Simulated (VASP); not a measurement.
Level of theory: PBEsol GGA, VASP's PBE PAW potentials (set 64) (plane waves; VASP).

VASP input:

INCAR:
```
# general
SYSTEM = NaF
PREC   = Accurate
ENCUT  = 400
LREAL  = .FALSE.
LASPH  = .TRUE.

# electronic loop
EDIFF  = 1E-6
NELM   = 100
ALGO   = Normal

# smearing
ISMEAR = 0
SIGMA  = 0.01

# functional
GGA    = PS

# ions
ISIF   = 2

# output
LWAVE  = .FALSE.
LCHARG = .FALSE.
```

**KPOINTS**
```
Automatic mesh
0
G
10 10 10
0 0 0
```

### POSCAR
```
NaF
1
    0.0000000000     2.2673790000     2.2673790000
    2.2673790000     0.0000000000     2.2673790000
    2.2673790000     2.2673790000     0.0000000000
Na F
1 1
Direct
  0.0000000000   0.0000000000   0.0000000000
  0.5000000000   0.5000000000   0.5000000000
```

POTCAR, in this order: Na_pv F (PBE.64 set). Program: vasp_std.

The run wrote:

OUTCAR:
```
 ion  position               nearest neighbor table
   1  0.000  0.000  0.000-   2 2.27   2 2.27   2 2.27   2 2.27   2 2.27   2 2.27
   2  0.500  0.500  0.500-   1 2.27   1 2.27   1 2.27   1 2.27   1 2.27   1 2.27
  LATTYP: Found a face centered cubic cell.
 ALAT       =     4.5347580000
 Subroutine PRICEL returns:
 Original cell was already a primitive cell.
 Subroutine GETGRP returns: Found 48 space group operations
The static configuration has the point symmetry O_h .
The dynamic configuration has the point symmetry O_h .
 Subroutine INISYM returns: Found 48 space group operations
 Subroutine IBZKPT returns following result:
 Found     47 irreducible k-points:

 Following reciprocal coordinates:
            Coordinates               Weight
  0.000000  0.000000  0.000000      1.000000
  0.100000  0.000000  0.000000      8.000000
  0.200000  0.000000  0.000000      8.000000
  0.300000  0.000000  0.000000      8.000000
  0.400000  0.000000  0.000000      8.000000
  0.500000  0.000000  0.000000      4.000000
  0.100000  0.100000  0.000000      6.000000
  0.200000  0.100000  0.000000     24.000000
  0.300000  0.100000  0.000000     24.000000
  0.400000  0.100000  0.000000     24.000000
  0.500000  0.100000  0.000000     24.000000
 -0.400000  0.100000  0.000000     24.000000
 -0.300000  0.100000  0.000000     24.000000
 -0.200000  0.100000  0.000000     24.000000
 -0.100000  0.100000  0.000000     12.000000
  0.200000  0.200000  0.000000      6.000000
  0.300000  0.200000  0.000000     24.000000
  0.400000  0.200000  0.000000     24.000000
  0.500000  0.200000  0.000000     24.000000
 -0.400000  0.200000  0.000000     24.000000
 -0.300000  0.200000  0.000000     24.000000
 -0.200000  0.200000  0.000000     12.000000
  0.300000  0.300000  0.000000      6.000000
  0.400000  0.300000  0.000000     24.000000
  0.500000  0.300000  0.000000     24.000000
 -0.400000  0.300000  0.000000     24.000000
 -0.300000  0.300000  0.000000     12.000000
  0.400000  0.400000  0.000000      6.000000
  0.500000  0.400000  0.000000     24.000000
 -0.400000  0.400000  0.000000     12.000000
  0.500000  0.500000  0.000000      3.000000
  0.300000  0.200000  0.100000     24.000000
  0.400000  0.200000  0.100000     48.000000
  0.500000  0.200000  0.100000     48.000000
 -0.400000  0.200000  0.100000     24.000000
  0.400000  0.300000  0.100000     24.000000
  0.500000  0.300000  0.100000     48.000000
 -0.400000  0.300000  0.100000     48.000000
 -0.300000  0.300000  0.100000     48.000000
 -0.200000  0.300000  0.100000     24.000000
   k-points           NKPTS =     47   k-points in BZ     NKDIM =     47   number of bands    NBANDS=     11
   number of dos      NEDOS =    301   number of ions     NIONS =      2
   total plane-waves  NPLWV =  13824
   dimension x,y,z NGX =    24 NGY =   24 NGZ =   24
   dimension x,y,z NGXF=    48 NGYF=   48 NGZF=   48
   ions per type =               1   1
   PREC   = accura    normal or accurate (medium, high low for compatibility)
   ISTART =      0    job   : 0-new  1-cont  2-samecut
   ICHARG =      2    charge: 1-file 2-atom 10-const
   ISPIN  =      1    spin polarized calculation?
   LNONCOLLINEAR =      F non collinear calculations
   LSORBIT =      F    spin-orbit coupling
   INIWAV =      1    electr: 0-lowe 1-rand  2-diag
   ENCUT  =  400.0 eV  29.40 Ry    5.42 a.u.   5.23  5.23  5.23*2*pi/ulx,y,z
   NELM   =    100;   NELMIN=  2; NELMDL= -5     # of ELM steps
   EDIFF  = 0.1E-05   stopping-criterion for ELM
   LREAL  =      F    real-space projection
   NLSPLINE    = F    spline interpolate recip. space projectors
   LMAXMIX     =    2 max onsite mixed and CHGCAR
...
```

File OSZICAR:
```
       N       E                     dE             d eps       ncg     rms          rms(c)
DAV:   1     0.929178673232E+02    0.92918E+02   -0.73509E+03  1100   0.134E+03
DAV:   2    -0.460434536972E+01   -0.97522E+02   -0.91120E+02  1087   0.325E+02
DAV:   3    -0.945196854888E+01   -0.48476E+01   -0.48354E+01  1172   0.753E+01
DAV:   4    -0.949508325975E+01   -0.43115E-01   -0.43109E-01  1154   0.759E+00
DAV:   5    -0.949547127301E+01   -0.38801E-03   -0.38801E-03  1181   0.742E-01    0.469E+00
DAV:   6    -0.878712492113E+01    0.70835E+00   -0.27935E+00  1270   0.180E+01    0.181E+00
DAV:   7    -0.877098211239E+01    0.16143E-01   -0.25044E-02  1079   0.268E+00    0.104E+00
DAV:   8    -0.876777414854E+01    0.32080E-02   -0.22292E-02  1058   0.390E+00    0.107E-01
DAV:   9    -0.876839003491E+01   -0.61589E-03   -0.34735E-03  1190   0.668E-01    0.699E-02
DAV:  10    -0.876831296618E+01    0.77069E-04   -0.41305E-04  1109   0.307E-01    0.755E-03
DAV:  11    -0.876831490177E+01   -0.19356E-05   -0.18061E-05  1166   0.116E-01    0.439E-03
DAV:  12    -0.876831493548E+01   -0.33714E-07   -0.20066E-06  1100   0.282E-02
   1 F= -.87683149E+01 E0= -.87683149E+01  d E =-.105173E-36
```

### OUTCAR
```
------------------------ aborting loop because EDIFF is reached ----------------------------------------
  FORCE on cell =-STRESS in cart. coord.  units (eV):
  Direction    XX          YY          ZZ          XY          YZ          ZX
  --------------------------------------------------------------------------------------
  Total       -0.6523595     -0.6523595     -0.6523595      0.0000000      0.0000000      0.0000000
  in kB      -44.8327319    -44.8327319    -44.8327319      0.0000000      0.0000000      0.0000000
  external PRESSURE =     -44.8327319 kB  Pullay stress =       0.0000000 kB
  volume of cell :       23.31
      direct lattice vectors                 reciprocal lattice vectors
     0.000000000  2.267379000  2.267379000    -0.220518934  0.220518934  0.220518934
     2.267379000  0.000000000  2.267379000     0.220518934 -0.220518934  0.220518934
     2.267379000  2.267379000  0.000000000     0.220518934  0.220518934 -0.220518934
  FREE ENERGIE OF THE ION-ELECTRON SYSTEM (eV)
  ---------------------------------------------------
  free  energy   TOTEN  =        -8.7683149355 eV

  energy  without entropy=       -8.7683149355  energy(sigma->0) =       -8.76831494
```
(Selected blocks of OUTCAR.)

At this cut-off the stress carries a Pulay error, which pulls relaxed volumes low.

The structure comes from a computed database's NaF entry; how it stands against other phases isn't given here. The cell was not relaxed at this level. The run is one of a series of settings (GGA = PS against the base run), some of them coarse on purpose.
